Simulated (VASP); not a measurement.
Here is the system:

```xyz
2
Lattice="3.6288 0.0000 0.0000 -1.8144 3.1427 0.0000 0.0000 0.0000 5.8805" Properties=species:S:1:pos:R:3 pbc="T T T"
Gd     0.0000     2.0951     1.4701
Gd     1.8144     1.0475     4.4104
```

Level of theory: PBE GGA, VASP's PBE PAW potentials (set 64) (plane waves; VASP). Settings: 300 eV cut-off, 7×7×4 Γ-centred mesh, Gaussian smearing of 0.10 eV, potentials Gd.

The run has a spin-polarised start.

Task: Estimate the cell moment, energy per atom (σ→0), band gap (on the k-mesh) with the smallest direct gap where there is one.

Result: 
```
Quantity                                                    Result
------------------------  ----------------------------------------
band gap (on the k-mesh)  none (metal, semimetal or under 0.01 eV)
cell moment                                               15.32 μB
energy per atom (σ→0)                              -11.623 eV/atom
```

Task: Give the moment on each site (PAW-sphere projection).

Result: 
| site | moment (μB) |
|---|---|
| Gd1 | 7.00 |
| Gd2 | 7.00 |

Total energies compare only between runs with the same potentials, cut-off and functional.

The structure comes from a computed database's Gd entry; how it stands against other phases isn't given here. The cell was not relaxed at this level.
